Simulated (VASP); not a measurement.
Take BeO (wurtzite), against free atoms with fixed spin and no zero-point term, in VASP with PAW potentials, and its cohesive energy.

Q: One run gives 6.14 eV/atom. Which level is it?
(A) PBEsol
(B) PBE
(C) LDA

A: B, PBE.  The others give 7.15 (LDA), 6.48 (PBEsol).

Only levels that ran to the end are used. Left out are those held back, those with too coarse a band path, GW runs whose mesh misses a band edge, hybrids' fits of cells that aren't cubic and levels without matching references; a question may draw on a part of the rest.
